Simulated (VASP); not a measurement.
Computed with PBEsol GGA, VASP's PBE PAW potentials (set 64) (plane waves; VASP).

VASP ran on this input.

File KPOINTS:
```
Automatic
0
G
  14 14 14
```

### INCAR
```
SYSTEM = LiH
PREC = Accurate
ENCUT = 520
EDIFF = 1E-7
NELM = 100
ALGO = Normal
LREAL = .FALSE.
LASPH = .TRUE.
ISMEAR = 0
SIGMA = 0.01
GGA = PS
LWAVE = .FALSE.
LCHARG = .FALSE.
LOPTICS = .TRUE.
NBANDS = 18
NEDOS = 1001
CSHIFT = 0.1
```

File POSCAR:
```
LiH
1
    0.0000000000     1.9901675412     1.9901675412
    1.9901675412     0.0000000000     1.9901675412
    1.9901675412     1.9901675412    -0.0000000000
Li H
1 1
Direct
  0.0000000000   0.0000000000   1.0000000000
  0.5000000000   0.5000000000   0.5000000000
```

POTCAR, in this order: Li_sv H (PBE.64 set). Program: vasp_std.

The run wrote:

File OSZICAR:
```
       N       E                     dE             d eps       ncg     rms          rms(c)
DAV:   1     0.331999390715E+01    0.33200E+01   -0.12821E+03  3752   0.202E+02
DAV:   2    -0.619697732316E+01   -0.95170E+01   -0.93740E+01  5162   0.517E+01
DAV:   3    -0.634512228354E+01   -0.14814E+00   -0.14794E+00  4430   0.536E+00
DAV:   4    -0.634532494925E+01   -0.20267E-03   -0.20265E-03  4666   0.204E-01
DAV:   5    -0.634532522609E+01   -0.27684E-06   -0.27684E-06  4376   0.739E-03    0.270E+00
DAV:   6    -0.617607322676E+01    0.16925E+00   -0.12794E-01  4778   0.573E-01    0.134E+00
DAV:   7    -0.611946371473E+01    0.56610E-01   -0.14878E-01  4836   0.683E-01    0.202E-01
DAV:   8    -0.612046910682E+01   -0.10054E-02   -0.23664E-03  4438   0.183E-01    0.281E-02
DAV:   9    -0.612044079670E+01    0.28310E-04   -0.62898E-05  4912   0.182E-02    0.381E-03
DAV:  10    -0.612043836300E+01    0.24337E-05   -0.22907E-06  4282   0.626E-03    0.164E-03
DAV:  11    -0.612043813265E+01    0.23035E-06   -0.35501E-08  4884   0.751E-04    0.494E-04
DAV:  12    -0.612043800498E+01    0.12767E-06   -0.12539E-09  2630   0.128E-04    0.101E-04
DAV:  13    -0.612043799245E+01    0.12531E-07   -0.44790E-10  2312   0.775E-05
   1 F= -.61204380E+01 E0= -.61204380E+01  d E =-.467136E-31
 imaginary and real dielectric function
```

OUTCAR:
```
------------------------ aborting loop because EDIFF is reached ----------------------------------------
  FORCE on cell =-STRESS in cart. coord.  units (eV):
  Direction    XX          YY          ZZ          XY          YZ          ZX
  --------------------------------------------------------------------------------------
  Total       -0.0185413     -0.0185413     -0.0185413      0.0000000      0.0000000     -0.0000000
  in kB       -1.8843074     -1.8843074     -1.8843074      0.0000000      0.0000000     -0.0000000
  external PRESSURE =      -1.8843074 kB  Pullay stress =       0.0000000 kB
  volume of cell :       15.77
      direct lattice vectors                 reciprocal lattice vectors
     0.000000000  1.990167541  1.990167541    -0.251235130  0.251235130  0.251235130
     1.990167541  0.000000000  1.990167541     0.251235130 -0.251235130  0.251235130
     1.990167541  1.990167541  0.000000000     0.251235130  0.251235130 -0.251235130
  FREE ENERGIE OF THE ION-ELECTRON SYSTEM (eV)
  ---------------------------------------------------
  free  energy   TOTEN  =        -6.1204379924 eV

  energy  without entropy=       -6.1204379924  energy(sigma->0) =       -6.12043799

 plasma frequency squared (from intraband transitions) (eV^2)
  --------------------------------------------------------------------------------------
       0.000      -0.000       0.000
      -0.000       0.000      -0.000
       0.000      -0.000       0.000

 plasma frequency squared (from interband transitions, int dw w eps(2)(w)) (eV^2)
  --------------------------------------------------------------------------------------
     279.379       0.000       0.000      -0.000      -0.000      -0.000
       0.000       0.000     279.379       0.000       0.000       0.000
      -0.000       0.000       0.000      -0.000     279.379       0.000
```
(Selected blocks of OUTCAR.)

The dielectric response may not be converged in the k-mesh; for small gaps it tends to come out too large.

The structure comes from a measured LiH entry (Fm-3m) of the Crystallography Open Database, whose conditions weren't checked. It was relaxed first, which changed the volume by -7 %.
